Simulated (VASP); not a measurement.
These are PBE GGA, VASP's PBE PAW potentials (set 64) (plane waves; VASP) values and carry that method's errors.

A VASP calculation is set up with these files.

### KPOINTS
```
Automatic
0
gamma
 12 12 8
```

### INCAR
```
! general
SYSTEM  = TiAl
PREC    = Accurate
ENCUT   = 480   ! plane-wave cut-off (eV)
LREAL   = F   ! projection in real space or not
LASPH   = T   ! aspherical one-centre terms

! electronic loop
EDIFF   = 1E-7   ! SCF stop (eV)
NELM    = 100   ! most electronic steps
ALGO    = Normal
LMAXMIX = 4

! smearing
ISMEAR  = 1   ! Methfessel-Paxton
SIGMA   = 0.1   ! width (eV)

! functional
GGA     = PE

! ions
ISIF    = 2

! output
LWAVE   = F
LCHARG  = F
```

POSCAR:
```
TiAl
2.8233480
  1.0000000614   0.0000000000   0.0000000000
  0.0000000000   1.0000000614   0.0000000000
  0.0000000000   0.0000000000   1.4379443360
Ti Al
1 1
Cart
  0.0000000000   0.0000000000   0.0000000000
  0.5531284442   0.5000000307   0.7189721680
```

POTCAR, in this order: Ti_sv Al (PBE.64 set). Program: vasp_std.

Task: What will the output report for the number of irreducible k-points (NKPTS), number of bands (NBANDS), largest plane-wave count, number of space-group operations, FFT grid (NGX, NGY, NGZ)?

Result: 
```json
{
 "number of irreducible k-points (NKPTS)": "245",
 "number of bands (NBANDS)": "11",
 "largest_plane_wave_count": "792",
 "number_of_space_group_operations": "4",
 "FFT grid (NGX, NGY, NGZ)": "20 × 20 × 30"
}
```

The compound is TiAl in the L1_0 structure. This cell was strained or had an atom moved on purpose. The electron count is odd and the run is not spin-polarised, which forces a metal.
